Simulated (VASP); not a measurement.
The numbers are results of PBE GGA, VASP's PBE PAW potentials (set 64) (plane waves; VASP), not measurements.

The input files of a VASP run:

File KPOINTS:
```
Automatic mesh
0
Gamma
4 4 4
0 0 0
```

**INCAR**
```
LREAL = .FALSE.   # projection in real space or not
EDIFF = 1E-6
SYSTEM = SnGe7
ALGO = Normal   # blocked Davidson
NELM = 100   # most electronic steps
PREC = Accurate
SIGMA = 0.05   # width (eV)
GGA = PE
LCHARG = .FALSE.
ENCUT = 400
LASPH = .TRUE.
ISMEAR = 0
LMAXMIX = 4   # l cut-off of mixed one-centre charges
LWAVE = .TRUE.
```

**POSCAR**
```
SnGe7
1
    5.8675361558     0.0000000000     0.0000000000
    0.0000000000     5.8675361558     0.0000000000
    0.0000000000     0.0000000000     5.8675361558
Sn Ge
1 7
Direct
  0.0000000000   0.0000000000   1.0000000000
  0.2583706122   0.2583706122   0.2583706122
  0.5000000000   0.5000000000   0.0000000000
  0.7416293878   0.7416293878   0.2583706122
  0.5000000000   1.0000000000   0.5000000000
  0.7416293878   0.2583706122   0.7416293878
  0.0000000000   0.5000000000   0.5000000000
  0.2583706122   0.7416293878   0.7416293878
```

POTCAR, in this order: Sn_d Ge_d (PBE.64 set). Program: vasp_std.

The resulting files:

**OSZICAR**
```
       N       E                     dE             d eps       ncg     rms          rms(c)
DAV:   1     0.126540483676E+04    0.12654E+04   -0.44889E+04  1543   0.377E+03
DAV:   2     0.232511362327E+03   -0.10329E+04   -0.10028E+04  1340   0.955E+02
DAV:   3    -0.130430921464E+02   -0.24555E+03   -0.23758E+03  1428   0.253E+02
DAV:   4    -0.347592783809E+02   -0.21716E+02   -0.21355E+02  1533   0.847E+01
DAV:   5    -0.354672491331E+02   -0.70797E+00   -0.70438E+00  1474   0.168E+01    0.610E+00
DAV:   6    -0.352911091963E+02    0.17614E+00   -0.31977E-01  2253   0.643E+00    0.356E+00
DAV:   7    -0.351912449433E+02    0.99864E-01   -0.27639E-01  1461   0.354E+00    0.343E-01
DAV:   8    -0.351960137265E+02   -0.47688E-02   -0.34493E-02  1514   0.163E+00    0.169E-01
DAV:   9    -0.351978844406E+02   -0.18707E-02   -0.29504E-03  1570   0.570E-01    0.834E-02
DAV:  10    -0.351982749300E+02   -0.39049E-03   -0.63247E-04  1863   0.369E-01    0.299E-02
DAV:  11    -0.351983765579E+02   -0.10163E-03   -0.18308E-04  1522   0.169E-01    0.947E-03
DAV:  12    -0.351983848544E+02   -0.82966E-05   -0.33642E-05  1584   0.525E-02    0.350E-03
DAV:  13    -0.351983862889E+02   -0.14345E-05   -0.36723E-06  1138   0.477E-02    0.159E-03
DAV:  14    -0.351983866861E+02   -0.39722E-06   -0.62785E-07   882   0.147E-02
   1 F= -.35198387E+02 E0= -.35197776E+02  d E =-.122180E-02
```

File OUTCAR:
```
------------------------ aborting loop because EDIFF is reached ----------------------------------------
  FORCE on cell =-STRESS in cart. coord.  units (eV):
  Direction    XX          YY          ZZ          XY          YZ          ZX
  --------------------------------------------------------------------------------------
  Total        0.1820377      0.1820377      0.1820377      0.0000000      0.0000000      0.0000000
  in kB        1.4437916      1.4437916      1.4437916      0.0000000      0.0000000      0.0000000
  external PRESSURE =       1.4437916 kB  Pullay stress =       0.0000000 kB
  volume of cell :      202.01
      direct lattice vectors                 reciprocal lattice vectors
     5.867536156  0.000000000  0.000000000     0.170429286  0.000000000  0.000000000
     0.000000000  5.867536156  0.000000000     0.000000000  0.170429286  0.000000000
     0.000000000  0.000000000  5.867536156     0.000000000  0.000000000  0.170429286
 POSITION                                       TOTAL-FORCE (eV/Angst)
 -----------------------------------------------------------------------------------
      0.00000      0.00000      0.00000         0.000000      0.000000      0.000000
      1.51600      1.51600      1.51600        -0.002485     -0.002485     -0.002485
      2.93377      2.93377      0.00000         0.000000      0.000000     -0.000000
      4.35154      4.35154      1.51600         0.002485      0.002485     -0.002485
      2.93377      0.00000      2.93377         0.000000      0.000000     -0.000000
      4.35154      1.51600      4.35154         0.002485     -0.002485      0.002485
      0.00000      2.93377      2.93377         0.000000      0.000000     -0.000000
      1.51600      4.35154      4.35154        -0.002485      0.002485      0.002485
 -----------------------------------------------------------------------------------
    total drift:                                0.000001      0.000001      0.000000
  FREE ENERGIE OF THE ION-ELECTRON SYSTEM (eV)
  ---------------------------------------------------
  free  energy   TOTEN  =       -35.1983866861 eV

  energy  without entropy=      -35.1971648886  energy(sigma->0) =      -35.19777579
```
(Selected blocks of OUTCAR.)
